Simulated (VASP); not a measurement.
# CeCdB2 (Cmcm) in VASP: single point with r2SCAN

Aim: the single point of CeCdB2 with r2SCAN.

Everything below comes from runs of VASP 6.6.1. Logs are shortened: lines on timing, memory, paths and dates and some standing lists are left out, and cuts for length are marked.

## (1) Starting point

It takes space group Cmcm (No. 63, orthorhombic). Conventional cell: a = 4.104 Å, b = 15.907 Å, c = 3.673 Å, α = 90.00°, β = 90.00°, γ = 90.00°. B (site symmetry m2m) has 1 B at 1.73 Å as nearest neighbours. B (site symmetry m2m) is surrounded by 1 B at 1.73 Å. Ce (site symmetry m2m) is surrounded by 10 B at 2.80 to 2.89 Å. Cd (site symmetry m2m) has 4 B at 2.46 to 2.74 Å and 4 Cd at 2.76 Å as nearest neighbours.

The cell was built by a generator and needn't be a form met in nature.

## (2) Single point, r2SCAN

POSCAR

```
CeCdB2
1.0
    4.1037997738      0.0000001204      0.0000000000
    2.0519001202     -7.9536117756      0.0000000000
    0.0000000000      0.0000000000     -3.6733993851
B Ce Cd
4 2 2
Direct
    0.4671861507      0.0656276986      0.7500000000
    0.5328138493      0.9343723014      0.2500000000
    0.3586586157      0.2826827686      0.7500000000
    0.6413413843      0.7173172314      0.2500000000
    0.0867903718      0.8264192565      0.7500000000
    0.9132096282      0.1735807435      0.2500000000
    0.7445896316      0.5108207369      0.7500000000
    0.2554103684      0.4891792631      0.2500000000
```

INCAR.step1

```
SYSTEM = CeCdB2
PREC = Accurate
ENCUT = 520
ISMEAR = -1
SIGMA = 0.1
LREAL = .FALSE.
LASPH = .TRUE.
NELM = 100
NBANDS = 40
GGA = PE
ALGO = Normal
EDIFF = 1E-4
LWAVE = .TRUE.
LCHARG = .FALSE.
```

INCAR.step2

```
SYSTEM = CeCdB2
PREC = Accurate
ENCUT = 520
EDIFF = 1E-6
ISMEAR = -1
SIGMA = 0.1
LREAL = .FALSE.
LASPH = .TRUE.
NELM = 100
ALGO = Normal
ISIF = 2
LWAVE = .FALSE.
LCHARG = .TRUE.
METAGGA = R2SCAN
LMIXTAU = .TRUE.
LELF = .TRUE.
LVHAR = .TRUE.
NBANDS = 40
ISTART = 1
```

KPOINTS

```
Automatic mesh
0
G
  5 5 5
  0 0 0
```

Potentials or basis: VASP PAW PBE potentials, release 64 (B, Ce, Cd).

The run is started by

```console
> cat potpaw_PBE.64/B/POTCAR potpaw_PBE.64/Ce/POTCAR potpaw_PBE.64/Cd/POTCAR > POTCAR
> cp INCAR.step1 INCAR
> mpirun -np 1 vasp_std > vasp.out
> cp INCAR.step2 INCAR
> mpirun -np 1 vasp_std > vasp.out
```

OUTCAR:

```text
SYSTEM = CeCdB2
   PREC = Accurate
   ENCUT = 520
   EDIFF = 1E-6
   ISMEAR = -1
   LREAL = .FALSE.
   LASPH = .TRUE.
   NELM = 100
   ISIF = 2
   METAGGA = R2SCAN
   ISTART = 1

 ion  position               nearest neighbor table
   1  0.467  0.066  0.750-   3 1.73   2 2.11   2 2.11
   2  0.533  0.934  0.250-   4 1.73   1 2.11   1 2.11
   3  0.359  0.283  0.750-   1 1.73   8 2.46   8 2.46   7 2.74   7 2.74
   4  0.641  0.717  0.250-   2 1.73   7 2.46   7 2.46   8 2.74   8 2.74
   5  0.087  0.826  0.750-   7 3.24   7 3.24   8 3.25   8 3.25
   6  0.913  0.174  0.250-   8 3.24   8 3.24   7 3.25   7 3.25
   7  0.745  0.511  0.750-   4 2.46   4 2.46   3 2.74   3 2.74   8 2.76   8 2.76   8 2.76   8 2.76
                             5 3.24   5 3.24   6 3.25   6 3.25
   8  0.255  0.489  0.250-   3 2.46   3 2.46   4 2.74   4 2.74   7 2.76   7 2.76   7 2.76   7 2.76
                             6 3.24   6 3.24   5 3.25   5 3.25

  LATTYP: Found a base centered orthorhombic cell.
 ALAT       =     4.1037997738
 B/A-ratio  =     3.8762182729
 C/A-ratio  =     0.8951214941

  Lattice vectors:

 A1 = (   2.0518996536,   7.9536118960,   0.0000000000)
 A2 = (   2.0519001202,  -7.9536117756,   0.0000000000)
 A3 = (   0.0000000000,   0.0000000000,  -3.6733993851)

Analysis of symmetry for initial positions (statically):
=====================================================================
 Subroutine PRICEL returns:
 Original cell was already a primitive cell.

 Routine SETGRP: Setting up the symmetry group for a
 base centered orthorhombic supercell.

 Subroutine GETGRP returns: Found  8 space group operations
 (whereof  4 operations were pure point group operations)
 out of a pool of  8 trial point group operations.

The static configuration has the point symmetry C_2h.
 The point group associated with its full space group is D_2h.

Analysis of symmetry for dynamics (positions and initial velocities):
=====================================================================
 Subroutine PRICEL returns:
 Original cell was already a primitive cell.

 Routine SETGRP: Setting up the symmetry group for a
 base centered orthorhombic supercell.

 Subroutine GETGRP returns: Found  8 space group operations
 (whereof  4 operations were pure point group operations)
 out of a pool of  8 trial point group operations.

The dynamic configuration has the point symmetry C_2h.
 The point group associated with its full space group is D_2h.

 Subroutine INISYM returns: Found  8 space group operations
 (whereof  4 operations are pure point group operations),
 and found     1 'primitive' translations

----------------------------------------------------------------------------------------

                                     Primitive cell

  volume of cell :     119.8999

  direct lattice vectors                    reciprocal lattice vectors
     4.103799774  0.000000120  0.000000000     0.243676604  0.062864528  0.000000000
     2.051900120 -7.953611776  0.000000000     0.000000004 -0.125729042  0.000000000
     0.000000000  0.000000000 -3.673399385     0.000000000  0.000000000 -0.272227410

  length of vectors
     4.103799774  8.214026685  3.673399385     0.251654995  0.125729042  0.272227410

  position of ions in fractional coordinates (direct lattice)
     0.467186151  0.065627699  0.750000000
     0.532813849  0.934372301  0.250000000
     0.358658616  0.282682769  0.750000000
     0.641341384  0.717317231  0.250000000
     0.086790372  0.826419257  0.750000000
     0.913209628  0.173580743  0.250000000
     0.744589632  0.510820737  0.750000000
     0.255410368  0.489179263  0.250000000

  ion indices of the primitive-cell ions
   primitive index   ion index
                 1           1
                 2           2
                 3           3
                 4           4
                 5           5
                 6           6
                 7           7
                 8           8

----------------------------------------------------------------------------------------

 KPOINTS: Automatic mesh

Automatic generation of k-mesh.
 Grid dimensions read from file:
 generate k-points for:    5    5    5

 Generating k-lattice:

  Cartesian coordinates                     Fractional coordinates (reciprocal lattice)
     0.048735321  0.012572906  0.000000000     0.200000000  0.000000000  0.000000000
     0.000000001 -0.025145808  0.000000000     0.000000000  0.200000000  0.000000000
     0.000000000  0.000000000 -0.054445482     0.000000000  0.000000000  0.200000000

  Length of vectors
     0.050330999  0.025145808  0.054445482

  Shift w.r.t. Gamma in fractional coordinates (k-lattice)
     0.000000000  0.000000000  0.000000000

 Subroutine IBZKPT returns following result:
 ===========================================

 Found     27 irreducible k-points:

 Following reciprocal coordinates:
            Coordinates               Weight
  0.000000  0.000000  0.000000      1.000000
  0.200000  0.000000  0.000000      4.000000
  0.400000  0.000000  0.000000      4.000000
  0.000000  0.200000  0.000000      2.000000
  0.400000  0.200000  0.000000      2.000000
 -0.400000  0.200000  0.000000      4.000000
[... 16 lines left out ...]
  0.400000  0.200000  0.400000      4.000000
 -0.400000  0.200000  0.400000      8.000000
 [... further k-points ...]
   k-points           NKPTS =     27   k-points in BZ     NKDIM =     27   number of bands    NBANDS=     40
   number of dos      NEDOS =    301   number of ions     NIONS =      8
   total plane-waves  NPLWV =  57344
   dimension x,y,z NGX =    32 NGY =   64 NGZ =   28
   dimension x,y,z NGXF=    64 NGYF=  128 NGZF=   56
   ions per type =               4   2   2
   NGX,Y,Z   is equivalent  to a cutoff of  12.96, 12.95, 12.67 a.u.
   NGXF,Y,Z  is equivalent  to a cutoff of  25.93, 25.91, 25.34 a.u.
 SYSTEM =  CeCdB2
   PREC   = accura    normal or accurate (medium, high low for compatibility)
   ISTART =      1    job   : 0-new  1-cont  2-samecut
   ICHARG =      0    charge: 1-file 2-atom 10-const
   ISPIN  =      1    spin polarized calculation?
   LNONCOLLINEAR =      F non collinear calculations
   LSORBIT =      F    spin-orbit coupling
   LASPH  =      T    aspherical Exc in radial PAW
   ENCUT  =  520.0 eV  38.22 Ry    6.18 a.u.   7.63 15.27  6.83*2*pi/ulx,y,z
   NELM   =    100;   NELMIN=  2; NELMDL=  0     # of ELM steps
   EDIFF  = 0.1E-05   stopping-criterion for ELM
   LREAL  =      F    real-space projection
   EDIFFG = 0.1E-04   stopping-criterion for IOM
   NSW    =      0    number of steps for IOM
   IBRION =     -1    ionic relax: 0-MD 1-quasi-New 2-CG
   NFREE  =      0    steps in history (QN), initial steepest desc. (CG)
   ISIF   =      2    stress and relaxation
   ISYM   =      2    0-nonsym 1-usesym 2-fastsym
   POTIM  = 0.5000    time-step for ionic-motion
   TEBEG  =    0.0;   TEEND  =   0.0 temperature during run
   PSTRESS=    0.0 pullay stress
   NELECT =      60.0000    total number of electrons
   NUPDOWN=      -1.0000    fix difference up-down
   EMIN   =  10.00;   EMAX   =-10.00  energy-range for DOS
   EFERMI =   0.00;   METHOD = LEGACY
   ISMEAR =    -1;   SIGMA  =   0.10  broadening in eV -4-tet -1-fermi 0-gaus
   EFERMI_NEDOS =   21; number of points for ismear=-14 and -15
   IALGO  =     38    algorithm
   IMIX   =      4    mixing-type and parameters
     AMIX     =   0.40;   BMIX     =  1.00
     AMIX_MAG =   1.60;   BMIX_MAG =  1.00
  volume/ion in A,a.u.               =      14.99       101.14
  Fermi-wavevector in a.u.,A,eV,Ry     =   1.299728  2.456129 22.984211  1.689292
  Thomas-Fermi vector in A             =   2.430973
   LORBIT       =      0    0 simple, 1 ext, 2 COOP (PROOUT), +10 PAW based schemes
   METAGGA = R2SCAN    functional components
   LHFCALC =     F    Hartree Fock is set to
   AEXX    =    0.0000 exact exchange contribution
   IVDW    =     0    specifies the selected vdW correction
   LEPSILON=     F    determine dielectric tensor
   LRPA    =     F    only Hartree local field effects (RPA)
 non-spin polarized calculation
  energy-cutoff  :      520.00
  volume of cell :      119.90
 maximum number of plane-waves:      3256
   NGX = 15   NGY = 31   NGZ = 13

 number of electron      60.0000004 magnetization

 Free energy of the ion-electron system (eV)
  ---------------------------------------------------
  ext. energy  EPLUGINS =         0.00000000
  ---------------------------------------------------
  free energy    TOTEN  =      -131.68190654 eV

  energy without entropy =     -131.45604008  energy(sigma->0) =     -131.56897331

 E-fermi :   6.7678     XC(G=0): -12.4455

 val. band max:        6.7650035672   @ k =   0.2000   0.0000   0.0000
 cond. band min:       6.7883330275   @ k =   0.0000   0.0000   0.4000
 fundamental gap:      0.0233294603
 Fermi energy:         6.7677559309

 k-point     1 :       0.0000    0.0000    0.0000
  band No.  band energies     occupation
      1     -29.0084      2.00000
      2     -28.8045      2.00000
      3     -12.0703      2.00000
      4     -11.2967      2.00000
      5     -11.0343      2.00000
      6     -11.0039      2.00000
[... 32 lines left out ...]
     39       7.4696      0.00179
     40       7.4841      0.00155

 k-point     2 :       0.2000    0.0000    0.0000
  band No.  band energies     occupation
      1     -29.0000      2.00000
      2     -28.7975      2.00000
      3     -12.0331      2.00000
      4     -11.5112      2.00000
      5     -11.1647      2.00000
      6     -11.0138      2.00000
[... 935 lines left out ...]
     39       7.4618      0.00193
     40       7.4745      0.00170

 k-point    24 :      -0.4000    0.2000    0.4000
  band No.  band energies     occupation
      1     -28.8553      2.00000
      2     -28.7924      2.00000
      3     -11.9159      2.00000
      4     -11.8627      2.00000
      5     -11.4746      2.00000
      6     -11.3374      2.00000
[... 32 lines left out ...]
     39       7.4778      0.00165
     40       7.5061      0.00124

 [... further k-points ...]

------------------------ aborting loop because EDIFF is reached ----------------------------------------

  FORCE on cell =-STRESS in cart. coord.  units (eV):
  Direction    XX          YY          ZZ          XY          YZ          ZX
  --------------------------------------------------------------------------------------
  -------------------------------------------------------------------------------------
  Total        0.3307220      0.1557999      0.2676500      0.0000000     -0.0000000      0.0000000
  in kB        4.4193153      2.0818964      3.5765075      0.0000001     -0.0000000      0.0000000
  external PRESSURE =       3.3592397 kB  Pullay stress =       0.0000000 kB

 VOLUME and BASIS-vectors are now :
 -----------------------------------------------------------------------------
  energy-cutoff  :      520.00
  volume of cell :      119.90
      direct lattice vectors                 reciprocal lattice vectors
     4.103799774  0.000000120  0.000000000     0.243676604  0.062864528  0.000000000
     2.051900120 -7.953611776  0.000000000     0.000000004 -0.125729042  0.000000000
     0.000000000  0.000000000 -3.673399385     0.000000000  0.000000000 -0.272227410

 POSITION                                       TOTAL-FORCE (eV/Angst)
 -----------------------------------------------------------------------------------
      2.05190     -0.52198     -2.75505        -0.000000      0.007687     -0.000000
      4.10380     -7.43163     -0.91835         0.000000     -0.007687      0.000000
      2.05190     -2.24835     -2.75505        -0.000000      0.017242      0.000000
      4.10380     -5.70526     -0.91835         0.000000     -0.017242      0.000000
      2.05190     -6.57302     -2.75505         0.000000     -0.028441     -0.000000
      4.10380     -1.38059     -0.91835        -0.000000      0.028441      0.000000
      4.10380     -4.06287     -2.75505         0.000000     -0.000595      0.000000
      2.05190     -3.89074     -0.91835        -0.000000      0.000595      0.000000
 -----------------------------------------------------------------------------------
    total drift:                                0.000000     -0.000000      0.000000

  FREE ENERGIE OF THE ION-ELECTRON SYSTEM (eV)
  ---------------------------------------------------
  free  energy   TOTEN  =      -131.6819065380 eV

  energy  without entropy=     -131.4560400832  energy(sigma->0) =     -131.56897331
```

Run time: 5.7 min. Hardware: 1 thread of Intel Xeon Platinum 8488C (Sapphire Rapids), shared host; peak memory 0.33 GiB.

Results:

* Free energy: -131.6819 eV
* Pressure: 0.3 GPa
* Largest force: 0.028 eV/Å
* Band gap on the k mesh: none (metal or under the smearing width)

Forces in eV/Å, atoms in the order of the input:
```
B    0.000  0.008  0.000
B    0.000 -0.008  0.000
B    0.000  0.017  0.000
B    0.000 -0.017  0.000
Ce   0.000 -0.028  0.000
Ce   0.000  0.028  0.000
Cd   0.000 -0.001  0.000
Cd   0.000  0.001  0.000
```

Caveat: the PAW data sets were made with another functional, which shifts forces and pressure a little; without U or exact exchange the f levels are misplaced, which can close gaps and shift moments and volumes. Spin polarisation is off, so any magnetic state and its effect on volume and gap are missing.
